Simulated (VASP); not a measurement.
Input:

```
CELL_PARAMETERS angstrom
      3.23705    -3.38501     0.00000
      3.23705     3.38501     0.00000
      0.00000     0.00000     3.05359
ATOMIC_POSITIONS crystal
  Fe 0.50000 0.50000 0.50000
  Sb 0.00000 0.00000 0.00000
  O  0.30827 0.30827 0.00000
  O  0.69173 0.69173 0.00000
  O  0.19366 0.80634 0.50000
  O  0.80634 0.19366 0.50000
```

The numbers are results of PBEsol GGA, VASP's PBE PAW potentials (set 64) (plane waves; VASP), not measurements. Numerical set-up: 520 eV cut-off, Gaussian smearing of 0.050 eV, potentials Fe Sb O.

The run has a spin-polarised start. With one Fe atom in the cell, the order is ferromagnetic. Other spin orders were not tried in this run.

**Question.** Give the spin-up energies of bands 10 to 23 at the high-symmetry points, in eV from the Fermi level.

**Answer.** 
```
band      Γ      Y     C0      Z     A0      T      S      R
----  -----  -----  -----  -----  -----  -----  -----  -----
10    -5.51  -4.86  -4.86  -5.01  -5.70  -5.71  -5.25  -5.55
11    -5.12  -4.75  -4.75  -4.94  -4.38  -4.38  -4.44  -5.38
12    -4.32  -4.39  -4.39  -4.71  -4.17  -4.17  -3.64  -4.53
13    -3.74  -3.44  -3.44  -4.65  -3.90  -3.90  -3.62  -4.36
14    -2.83  -3.30  -3.30  -3.56  -3.52  -3.51  -3.52  -4.34
15    -2.80  -3.23  -3.23  -3.53  -3.51  -3.51  -3.39  -3.46
16    -2.79  -3.19  -3.20  -3.07  -2.27  -2.27  -2.98  -2.61
17    -2.18  -2.85  -2.83  -2.64  -2.18  -2.18  -2.86  -2.53
18    -2.13  -2.81  -2.81  -2.50  -2.17  -2.16  -2.07  -2.48
19    -1.33  -2.70  -2.69  -1.94  -1.78  -1.78  -1.97  -1.79
20    -0.90  -1.33  -1.34  -1.53  -1.13  -1.14  -0.75  -0.71
21     0.41   0.37   0.37  -1.16  -1.08  -1.08   0.35  -0.27
22     0.75   2.75   2.75   3.46   2.63   2.62   2.28   3.93
23     4.17   5.11   5.11   7.57   6.28   6.27   4.49   6.79
```

**Question.** Give the spin-down energies of bands 10 to 23 at the high-symmetry points, in eV from the Fermi level.

**Answer.** 
```tsv
band	Γ	Y	C0	Z	A0	T	S	R
10	-4.82	-4.56	-4.56	-4.68	-4.80	-4.81	-4.17	-4.26
11	-4.58	-3.37	-3.37	-4.46	-3.63	-3.64	-4.16	-4.17
12	-3.27	-3.14	-3.16	-3.47	-3.25	-3.25	-3.42	-4.08
13	-2.58	-2.96	-2.97	-3.41	-2.76	-2.76	-3.16	-2.91
14	-1.97	-2.96	-2.96	-3.29	-2.43	-2.42	-2.65	-2.88
15	-1.77	-2.83	-2.81	-2.69	-1.96	-1.95	-2.26	-2.44
16	-1.17	-2.49	-2.48	-2.45	-1.85	-1.85	-1.66	-2.09
17	-0.69	-0.45	-0.44	0.20	0.18	0.18	-0.11	0.20
18	0.26	0.28	0.28	0.43	0.24	0.24	0.13	0.30
19	0.84	0.31	0.31	1.04	0.63	0.63	0.79	0.73
20	1.27	1.15	1.15	1.18	1.73	1.73	2.03	1.80
21	2.04	2.75	2.75	1.86	1.84	1.85	2.46	2.28
22	2.77	3.67	3.67	3.61	2.80	2.79	2.69	4.38
23	4.22	5.23	5.23	7.95	6.74	6.74	4.64	6.94
```

It has no gap at this level: it comes out as a metal or semimetal.

The structure comes from a computed database's FeSbO4 entry (Cmmm); how it stands against other phases isn't given here. It was relaxed first.
